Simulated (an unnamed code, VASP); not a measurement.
# InH: VASP beside the unnamed code

Wanted: the spread between two codes on one cell, functional and k mesh. The cell is generated by rule, not measured, and may not be a known phase. Of the first pair: The cell is taken from a series of runs on this material, whose earlier steps may have relaxed, scaled, displaced or heated it; both programs get it as it stands.

Program: the unnamed code. Level of theory: plane waves, with VASP 6.6.1 beside it; PBE. Results are calculated unless marked as measured.

### Step 1. The structure

Symmetry: Fm-3m, No. 225, cubic system. The conventional cell has a = 5.032 Å, b = 5.032 Å, c = 5.032 Å, α = 90.00°, β = 90.00°, γ = 90.00°. Nearest to In lie 6 H at 2.52 Å. Nearest to H lie 6 In at 2.52 Å. Farther neighbours are not listed.

Coordinates:

```cif
data_structure
_symmetry_space_group_name_H-M 'Fm-3m'
_symmetry_Int_Tables_number 225
_cell_length_a 5.0318
_cell_length_b 5.0318
_cell_length_c 5.0318
_cell_angle_alpha 90.000
_cell_angle_beta 90.000
_cell_angle_gamma 90.000
_cell_volume 127.40
loop_
_atom_site_label
_atom_site_type_symbol
_atom_site_symmetry_multiplicity
_atom_site_Wyckoff_symbol
_atom_site_fract_x
_atom_site_fract_y
_atom_site_fract_z
_atom_site_occupancy
In1 In 4 a 0.00000 0.00000 0.00000 1
H1 H 4 b 0.50000 0.00000 0.00000 1
```

### Step 2. VASP: relaxation of cell and atoms, PBE, pair 1

The relaxed volume is the usual yardstick between codes: in a stiff, nearly cubic crystal its relative difference is about their pressure difference at one cell divided by the bulk modulus.

Lines of VASP's logs that name or quote its potential files are left out.

The input, INCAR:

```
SYSTEM = InH
PREC = Accurate
ENCUT = 500
EDIFF = 1E-07
NELM = 120
ISMEAR = 0
SIGMA = 0.1
LREAL = .FALSE.
ALGO = Normal
GGA = PE
NBANDS = 13
LORBIT = 11
LWAVE = .FALSE.
LCHARG = .FALSE.
ISIF = 3
IBRION = 2
NSW = 80
EDIFFG = -0.005
LASPH = .TRUE.
GGA_COMPAT = .FALSE.
NELMIN = 4
KPAR = 2
```

The input, POSCAR:

```
InH
1.0
    0.0000000000      2.5159210000      2.5159210000
    2.5159210000      0.0000000000      2.5159210000
    2.5159210000      2.5159210000      0.0000000000
In H
1 1
Direct
    0.0000000000      0.0000000000      0.0000000000
    0.5000000000      0.5000000000      0.5000000000
```

The input, KPOINTS:

```
Automatic mesh
0
Gamma
14 14 14
0 0 0
```

The projector-augmented-wave data sets are In_d and H (PBE family, release 64).

Command:

```
$ mpirun -np 2 vasp_std
```

Numbers of over 12 decimals in the logs are rounded to 6 here.

The program printed:

```text
[banner, memory and clock lines left out]
running    2 mpi-ranks, on    1 nodes
 distrk:  each k-point on    1 cores,    2 groups
 distr:  one band on    1 cores,    1 groups

 POSCAR found type information on POSCAR InH
 POSCAR found :  2 types and       2 ions
 LDA part: xc-table for (Slater+PW92), standard interpolation
 POSCAR, INCAR and KPOINTS ok, starting setup
 FFT: planning ... GRIDC
 FFT: planning ... GRID_SOFT
 FFT: planning ... GRID
 WAVECAR not read
 entering main loop
       N       E                     dE             d eps       ncg     rms          rms(c)
DAV:   1     0.805834774115E+02    0.80583E+02   -0.66447E+03  2724   0.131E+03
DAV:   2    -0.857683675314E+00   -0.81441E+02   -0.78627E+02  2874   0.289E+02
DAV:   3    -0.510470364997E+01   -0.42470E+01   -0.42246E+01  3294   0.654E+01
DAV:   4    -0.520136603055E+01   -0.96662E-01   -0.96636E-01  3448   0.980E+00
DAV:   5    -0.520566381964E+01   -0.42978E-02   -0.42977E-02  3811   0.183E+00    0.288E+00
DAV:   6    -0.499221054231E+01    0.21345E+00   -0.25887E-01  3768   0.559E+00    0.126E+00
DAV:   7    -0.496542331212E+01    0.26787E-01   -0.87414E-02  3807   0.197E+00    0.486E-01
DAV:   8    -0.496606193157E+01   -0.63862E-03   -0.80821E-03  3334   0.103E+00    0.103E-01
DAV:   9    -0.496610749820E+01   -0.45567E-04   -0.10354E-04  4129   0.119E-01    0.645E-02
DAV:  10    -0.496612834883E+01   -0.20851E-04   -0.48766E-05  3633   0.109E-01    0.279E-02
DAV:  11    -0.496612985277E+01   -0.15039E-05   -0.22287E-06  3432   0.166E-02    0.916E-03
DAV:  12    -0.496612954643E+01    0.30634E-06   -0.29111E-07  3249   0.393E-03    0.684E-04
DAV:  13    -0.496612951854E+01    0.27884E-07   -0.40071E-08  1719   0.146E-03
   1 F= -.49661295E+01 E0= -.49643304E+01  d E =-.496613E+01
 curvature:   0.00 expect dE= 0.000E+00 dE for cont linesearch  0.000E+00
 trial: gam= 0.00000 g(F)=  0.120E-61 g(S)=  0.145E-04 ort = 0.000E+00 (trialstep = 0.100E+01)
 search vector abs. value=  0.145E-04
 bond charge predicted
       N       E                     dE             d eps       ncg     rms          rms(c)
DAV:   1    -0.496630143972E+01   -0.17189E-03   -0.35536E-03  3579   0.120E+00    0.753E-02
DAV:   2    -0.496615875509E+01    0.14268E-03   -0.26039E-04  3374   0.345E-01    0.270E-02
DAV:   3    -0.496614017719E+01    0.18578E-04   -0.56431E-05  3755   0.152E-01    0.110E-02
DAV:   4    -0.496614051058E+01   -0.33340E-06   -0.17104E-06  3049   0.119E-02    0.612E-03
DAV:   5    -0.496614114954E+01   -0.63896E-06   -0.28883E-07  3172   0.369E-03    0.221E-03
DAV:   6    -0.496614161976E+01   -0.47022E-06   -0.93430E-08  2996   0.221E-03    0.741E-04
DAV:   7    -0.496614152564E+01    0.94122E-07   -0.48992E-09  1462   0.795E-04
   2 F= -.49661415E+01 E0= -.49643438E+01  d E =-.120071E-04
 trial-energy change:   -0.000012  1 .order   -0.000012   -0.000015   -0.000009
 step:   2.7754(harm=  2.7754)  dis= 0.00000  next Energy=    -4.966150 (dE=-0.201E-04)
 reached required accuracy - stopping structural energy minimisation
```

Parts of OUTCAR (step 2):

```text
ion  position               nearest neighbor table
   1  0.000  0.000  0.000-
   2  0.500  0.500  0.500-

  LATTYP: Found a face centered cubic cell.
 ALAT       =     5.0318420000

 Subroutine GETGRP returns: Found 48 space group operations
 (whereof 48 operations were pure point group operations)

The static configuration has the point symmetry O_h .

 Found    104 irreducible k-points:

   k-points           NKPTS =    104   k-points in BZ     NKDIM =    104   number of bands    NBANDS=     13

   dimension x,y,z NGX =    28 NGY =   28 NGZ =   28
   dimension x,y,z NGXF=    56 NGYF=   56 NGZF=   56

   ENCUT  =  500.0 eV  36.75 Ry    6.06 a.u.   6.49  6.49  6.49*2*pi/ulx,y,z

   NELECT =      14.0000    total number of electrons

 k-points in reciprocal lattice and weights: Automatic mesh
   0.00000000  0.00000000  0.00000000       0.000
   0.07142857  0.00000000  0.00000000       0.003
   0.14285714  0.00000000  0.00000000       0.003
   0.21428571  0.00000000  0.00000000       0.003
   0.28571429  0.00000000  0.00000000       0.003
   0.35714286  0.00000000  0.00000000       0.003
   0.42857143  0.00000000  0.00000000       0.003
   0.50000000  0.00000000  0.00000000       0.001
   0.07142857  0.07142857  0.00000000       0.002
[...]
-0.28571429  0.42857143  0.21428571       0.009
  -0.28571429  0.50000000  0.21428571       0.004

 average (electrostatic) potential at core
       1 -95.1617       2 -30.7104

 E-fermi :   6.0785

 k-point     1 :       0.0000    0.0000    0.0000
  band No.  band energies     occupation
    ...
      2      -8.4213      2.00000
      3      -8.4213      2.00000
      4      -8.3154      2.00000
      5      -8.3154      2.00000
      6      -3.6508      2.00000
      7       9.5552      0.00000
      8      14.1895      0.00000
      9      14.1895      0.00000
     10      14.1895      0.00000
     11      17.0220      0.00000
    ...

 k-point     2 :       0.0714    0.0000    0.0000
  band No.  band energies     occupation
    ...
      2      -8.4159      2.00000
      3      -8.4159      2.00000
      4      -8.3162      2.00000
      5      -8.3162      2.00000
      6      -3.5567      2.00000
      7       9.2458      0.00000
      8      13.7046      0.00000
      9      14.0761      0.00000
     10      14.0761      0.00000
     11      16.6282      0.00000
    ...

 k-point     3 :       0.1429    0.0000    0.0000
  band No.  band energies     occupation
    ...
      2      -8.4038      2.00000
      3      -8.4038      2.00000
      4      -8.3154      2.00000
      5      -8.3154      2.00000
      6      -3.2738      2.00000
      7       8.3531      0.00000
      8      12.7162      0.00000
      9      13.8107      0.00000
     10      13.8107      0.00000
     11      16.7473      0.00000
    ...

  Total       -0.0090560     -0.0090560     -0.0090560     -0.0000000      0.0000000     -0.0000000
  in kB       -0.4560066     -0.4560066     -0.4560066     -0.0000000      0.0000000     -0.0000000
  external PRESSURE =      -0.4560066 kB  Pullay stress =       0.0000000 kB

  energy-cutoff  :      500.00
  volume of cell :       31.82
      direct lattice vectors                 reciprocal lattice vectors
    -0.000000000  2.515061853  2.515061853    -0.198802268  0.198802268  0.198802268
     2.515061853 -0.000000000  2.515061853     0.198802268 -0.198802268  0.198802268
     2.515061853  2.515061853 -0.000000000     0.198802268  0.198802268 -0.198802268

 POSITION                                       TOTAL-FORCE (eV/Angst)
 -----------------------------------------------------------------------------------
      2.51506     -0.00000      2.51506         0.000000      0.000000     -0.000000
      2.51506      2.51506      2.51506        -0.000000      0.000000      0.000000
 -----------------------------------------------------------------------------------
    total drift:                                0.000000      0.000000      0.000000

  FREE ENERGIE OF THE ION-ELECTRON SYSTEM (eV)
  ---------------------------------------------------
  free  energy   TOTEN  =        -4.9661415256 eV

  energy  without entropy=       -4.9625459918  energy(sigma->0) =       -4.96434376

 reached required accuracy - stopping structural energy minimisation

 total charge
# of ion       s       p       d       tot
------------------------------------------
    1        1.049   0.366   9.863  11.279
    2        0.441   0.008   0.000   0.449
--------------------------------------------------
tot          1.490   0.375   9.863  11.728

[... 3 further parts left out ...]
```

### Step 3. The unnamed code: relaxation of cell and atoms, PBE, pair 1

The unnamed code runs on its default PAW (the set named soft_2) files.

The same cell, functional, mesh and smearing now go to the unnamed code, which takes its cutoff from its data sets.

The input, input.yaml:

```yaml
crystal:
  lattice:
    - [0.0, 2.5159208715, 2.5159208715]
    - [2.5159208715, 0.0, 2.5159208715]
    - [2.5159208715, 2.5159208715, 0.0]
  atoms:
    - { symbol: In, position: [0.0, 0.0, 0.0] }
    - { symbol: H, position: [0.5, 0.5, 0.5] }
kpoints:
  mp_grid: { grid: [14, 14, 14] }
hamiltonian:
  xc: pbe
scf:
  occupations: { method: gaussian, width: 0.1 }
output:
  forces: true
  stress: true
  eigenvalues: true
  write_density: true
  write_potential: true
  elf: true
  volumetric_format: npy
relax:
  adjacent_minimum: "off"
  f_tol: 0.005
  max_steps: 80
  cell: { stress_tol: 0.05 }
```

Command:

```
$ dft run input.yaml --threads 4 --pin off --max-ram 7168MiB --backend cpu --events-out ev --progress --plain --runs-dir out
```

The program printed:

```text
Engine: dft, aarch64-unknown-linux-gnu
Pseudopotentials: kind: paw
Pseudopotential: In, paw, valence charge 13, recommended cutoff 420 eV (normal), In.paw
Pseudopotential: H, paw, valence charge 1, recommended cutoff 420 eV (normal), H.paw
Functional definition: PBE
  parameter kappa = 0.804
  parameter beta = 0.066725
  exchange = pbe_x(kappa = kappa, mu = beta*pi^2/3)
  correlation = pbe_c(beta = beta)
Crystal: 2 atoms, lattice volume = 31.851 Å³
Basis set: ecut = 420 eV, 609 PW (Γ), exchange–correlation on 48×48×48 points (8 copies of the dense FFT grid, shifted against one another)
Bands: 11, of which v1, the nominal top of the filled ones, is band 7 counted from 1 (6 counted from 0)
Symmetry: 48 space group operations
Space group: Fm-3m (ITA 225), of the structure as read, at distance tolerance 3.2e-5 Å
k-points: 104 of 2744
Non-local potential: In, projectors of the file, l = 0: 2, l = 1: 2, l = 2: 2, l = 3: 2
Non-local potential: H, projectors of the file, l = 0: 2, l = 1: 1
PAW form: soft (Blöchl's): semilocal exchange-correlation on the pseudo side does not see the compensation charge
PAW one-centre angular grid: In, 590 points (default); XC on 64 Gauss nodes
PAW one-centre angular grid: H, 110 points (default); XC on 64 Gauss nodes
Initial density: superposition of atomic densities (neutral atoms: chi_scale 0, normalization atom), corrected by the library's trained network
Initial wavefunctions: pseudopotential atomic-orbital guess
Functional: x = pbe(κ = 0.804, μ = 0.219515), c = pbe(β = 0.066725)
SCF iter   1: F=—  HF=-5612.740703 eV  |F-HF|=—  |Δ(HF+E_count)|=         —  Δρ=4.26e-3  dr2=6.32e-3  ethr=1.77e-3  ⟨swp⟩=4.9  Hψ=6703  notcnv=0
preconditioner: auto → none  [metal: Δε(μ)=0.038 eV  Ē_g=17.208 eV  σ=0.100 eV  W_gap=0.21  n_scr=8 (ndim 8)  ℏωp=24.6 eV  f_vac=0.000  D(μ)=0.72/eV (n_scr^D=0)  sad-step TF]
SCF iter   2: F=—  HF=-5612.738812 eV  |F-HF|=—  |Δ(HF+E_count)|=   1.89e-3  Δρ=2.08e-3  dr2=1.75e-3  ethr=4.52e-5  ⟨swp⟩=1.0  Hψ=1979  notcnv=0
SCF iter   3: F=—  HF=-5612.738388 eV  |F-HF|=—  |Δ(HF+E_count)|=   4.24e-4  Δρ=5.43e-4  dr2=5.74e-5  ethr=1.25e-5  ⟨swp⟩=2.1  Hψ=1323  notcnv=0
SCF iter   4: F=—  HF=-5612.738368 eV  |F-HF|=—  |Δ(HF+E_count)|=   1.96e-5  Δρ=1.46e-4  dr2=3.85e-6  ethr=4.10e-7  ⟨swp⟩=2.0  Hψ=1811  notcnv=0
SCF iter   5: F=—  HF=-5612.738370 eV  |F-HF|=—  |Δ(HF+E_count)|=   1.63e-6  Δρ=3.90e-5  dr2=3.06e-7  ethr=2.75e-8  ⟨swp⟩=1.2  Hψ=1150  notcnv=0
SCF iter   6: F=-5612.738370 eV  HF=-5612.738370 eV  |F-HF|=2.50e-8  |Δ(HF+E_count)|=   9.51e-8  Δρ=1.19e-5  dr2=2.22e-8  ethr=7.14e-10  ⟨swp⟩=9.0  Hψ=7739  notcnv=0
SCF 1 converged in 6 iterations: F = -5612.738370 eV  dr2 = 2.22e-8
  greatest PAW one-centre occupation: 0.983 electrons in one spin orbital (limit 2), on the In atom at site 0 (counted from 0), in its partial waves of l = 2
relax step   1: F+E_penalty+E_count = -5612.73836958 eV  Δ(F+E_penalty+E_count) = +0.000e0 eV  max|allowed force component| = 3.057e-30 eV/Å  Δτ_max = 0.0000 Å  P = -0.000 GPa  Ω = 31.851 Å³  (6 SCF iters, dr2 threshold 1.00e-7 eV, accepted)
Initial density: handed on by an earlier stage of this run
Initial wavefunctions: pseudopotential atomic-orbital guess (no wavefunctions were taken with the density)
iter 1 solved again at ethr=5.33e-8 eV; its pass at ethr=3.10e-3 eV (dr2=7.47e-6 eV) is discarded
SCF iter   1: F=—  HF=-5612.738367 eV  |F-HF|=—  |Δ(HF+E_count)|=         —  Δρ=1.22e-5  dr2=2.34e-8  ethr=5.33e-8  ⟨swp⟩=3.5  Hψ=9744  notcnv=0
preconditioner: auto → none  [metal: Δε(μ)=0.057 eV  Ē_g=17.202 eV  σ=0.100 eV  W_gap=0.31  n_scr=8 (ndim 8)  ℏωp=24.6 eV  f_vac=0.000  D(μ)=0.72/eV (n_scr^D=0)]
SCF iter   2: F=—  HF=-5612.738370 eV  |F-HF|=—  |Δ(HF+E_count)|=   2.40e-6  Δρ=2.09e-6  dr2=9.11e-10  ethr=1.67e-10  ⟨swp⟩=2.0  Hψ=1852  notcnv=0
SCF iter   3: F=—  HF=-5612.738370 eV  |F-HF|=—  |Δ(HF+E_count)|=  2.30e-10  Δρ=1.08e-6  dr2=1.21e-10  ethr=6.50e-12  ⟨swp⟩=2.2  Hψ=1398  notcnv=0
SCF iter   4: F=-5612.738370 eV  HF=-5612.738370 eV  |F-HF|=2.73e-12  |Δ(HF+E_count)|=  1.82e-12  Δρ=1.39e-7  dr2=4.36e-12  ethr=1.00e-12  ⟨swp⟩=6.7  Hψ=5566  notcnv=0
SCF 2 converged in 4 iterations: F = -5612.738370 eV  dr2 = 4.36e-12
relax step   2: F+E_penalty+E_count = -5612.73836959 eV  Δ(F+E_penalty+E_count) = -1.232e-8 eV  max|allowed force component| = 2.695e-30 eV/Å  Δτ_max = 0.0000 Å  P = -0.000 GPa  Ω = 31.851 Å³  stress off target by 1.60e-4 GPa  SCF on the basis re-selected at this cell (its energy is not comparable with the rows above)  (4 SCF iters)
basis re-selected at this cell: Δ(F+E_penalty+E_count) = -1.232e-8 eV, ΔP = +0.000 GPa vs the last step (what re-selecting the basis moved, of the pressure what is left beyond the Pulay correction that the steps carried, after the strain that the cell walked since its last selection, with what the two solves' SCF thresholds leave and, on support functions, any second-order correction that the steps lacked; it is no m [...]
SCF converged after 4 iterations
Free energy (F): -5612.738370 eV
Harris-Foulkes:  -5612.738370 eV  (|F-HF|=2.73e-12)
Internal energy: -5612.734771 eV  (E = F + TS)
E sigma→0 (E₀):  -5612.736570 eV
Entropy (-TS):   -0.003598 eV (-1.799 meV/atom)
Fermi energy:    8.397942 eV
--- Per-component energies (eV) ---
  E_band       = -42.841447
  E_kinetic    = 252.631081
  E_local      = -1147.665734  (includes V_loc(G=0)·N_el)
  E_nonlocal   = 367.483434
  E_hartree    = 446.808884
  E_xc         = -224.433557
  E_vxc        = -110.787577  (∫ρ·V_xc dr)
  E_paw        = -4151.773150  (= ΣΔE_a)
  E_vpaw       = -298.119405  (= ΣTr[D̂ρ^β])
  E_aug_tail   = -0.000971  (compensation charges beyond the density's cutoff)
  E_ewald      = -1155.784758
  E_smearing   = -0.003598  (= −TS)
  E_closure    = -0.000000  (closes the sum)
  Σ components = -5612.738370   (vs F -5612.738370, Δ=0.00e0)
--- Forces (eV/Å), atoms counted from 1 ---
  atom   1  In    -0.00000000    -0.00000000     0.00000000
  atom   2  H      0.00000000    -0.00000000    -0.00000000
  max |Σ_I F_I| component: 3.55e-30 eV/Å
--- Stress (GPa, compression-positive) ---
       -0.000160      -0.000000      -0.000000
       -0.000000      -0.000160       0.000000
       -0.000000       0.000000      -0.000160
  P = ⅓ Tr σ = -0.0002 GPa (-0.002 kbar)
--- Band table (eV; the first three rows and the last of 104) ---
  k-point 0: bands = [... 3 lower, -5.9973, -5.9973, -1.3234, 11.8698, 16.5039, 16.5039, 16.5039, 19.3340]
  k-point 1: bands = [... 3 lower, -5.9981, -5.9981, -1.2294, 11.5603, 16.0188, 16.3904, 16.3904, 18.9406]
  k-point 2: bands = [... 3 lower, -5.9974, -5.9974, -0.9467, 10.6694, 15.0310, 16.1250, 16.1250, 19.0592]
  k-point 103: bands = [... 3 lower, -5.9655, -5.8839, 4.8436, 6.1624, 7.5790, 8.5152, 15.5728, 19.6472]
--- Relaxed structure (1 steps of the walk, 1 accepted, 1 SCFs on fresh bases) ---
  F+E_penalty+E_count = -5612.73836959 eV   max|allowed force component| = 2.695e-30 eV/Å   (the final SCF, on the basis selected at the relaxed cell)
  cell:  # Å, volume = 31.8508 Å³
    - [0.0, 2.5159208715, 2.5159208715]
    - [2.5159208715, 0.0, 2.5159208715]
    - [2.5159208715, 2.5159208715, 0.0]
  atoms:
    - { symbol: In, position: [0.0, 0.0, 0.0] }
    - { symbol: H, position: [0.500000, 0.500000, 0.500000] }
```

Wall time 1.1 s (4 threads of Arm Neoverse V2, shared host); peak memory 0.34 GiB.

### Step 4. Side by side

Known differences besides the potentials themselves: the cutoff is 420 eV in the unnamed code and 500 eV in VASP; the unnamed code adds a Pulay correction to the stress that steers its cell, VASP none. Total energies have different zeros and are not compared.

Both answers:

```csv
quantity,unnamed code,VASP,difference
volume (Å³),31.85,31.82,+0.10 %
"edge a after relaxation, in the typed setting (Å)",3.558,3.557,+0.03 %
```

(Continued in part 2 of 2.)

[Lines on the potential files, build, host, timing and source positions are cut from VASP's logs without a mark.]

[Logs are printed without paths, hosts, clocks, repeated set-up lines and the standing remarks that a program may print on its own settings, such as how far it seeks lower states.]

[Hosts, paths, dates, database ids (printed as entryN), source tags and the programs' standing remarks are cut or masked in the printed files.]

[VASP runs that did not converge can be left out without a line of their own.]
